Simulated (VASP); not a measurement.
OSZICAR of a VASP run on MgS (rock salt):

**OSZICAR**
```
       N       E                     dE             d eps       ncg     rms          rms(c)
DAV:   1     0.200818226162E+02    0.20082E+02   -0.37872E+03   584   0.800E+02
DAV:   2    -0.912592665881E+01   -0.29208E+02   -0.27372E+02   736   0.105E+02
DAV:   3    -0.997359515015E+01   -0.84767E+00   -0.84767E+00   720   0.244E+01
DAV:   4    -0.997679289829E+01   -0.31977E-02   -0.31977E-02   904   0.166E+00
DAV:   5    -0.997679738240E+01   -0.44841E-05   -0.44841E-05   736   0.440E-02    0.492E+00
DAV:   6    -0.962051859731E+01    0.35628E+00   -0.88007E-01   576   0.470E+00    0.380E+00
DAV:   7    -0.957079028404E+01    0.49728E-01   -0.21520E-01   720   0.240E+00    0.233E+00
DAV:   8    -0.956663966460E+01    0.41506E-02   -0.84423E-03   672   0.697E-01    0.813E-01
DAV:   9    -0.956646295219E+01    0.17671E-03   -0.43783E-04   688   0.155E-01    0.227E-01
DAV:  10    -0.956645885058E+01    0.41016E-05   -0.16214E-05   816   0.271E-02    0.795E-02
DAV:  11    -0.956645860018E+01    0.25039E-06   -0.28657E-06   600   0.103E-02
   1 F= -.85746471E+01 E0= -.85746471E+01  d E =-.857465E+01
```

Which electronic solver shows in the log?

It is blocked Davidson (ALGO = Normal, or the opening steps of other solvers). The INCAR had ALGO = Normal.

Can the final energy be trusted as converged?

The calculation finished and met its thresholds. It stopped with EDIFF = 1E-6, NELM = 100, NSW = 40 and EDIFFG = -0.02 after 1 ionic step (LDA (Ceperley-Alder, Perdew-Zunger), plane waves, VASP's LDA PAW potentials (set 64)).

The compound is MgS in the rock salt structure. This run relaxes it under an external pressure of 5 GPa (PSTRESS = 50), so the F and E0 of the last line are enthalpies, with the PV term included. The energy itself is the -9.5665 eV of the last DAV line.
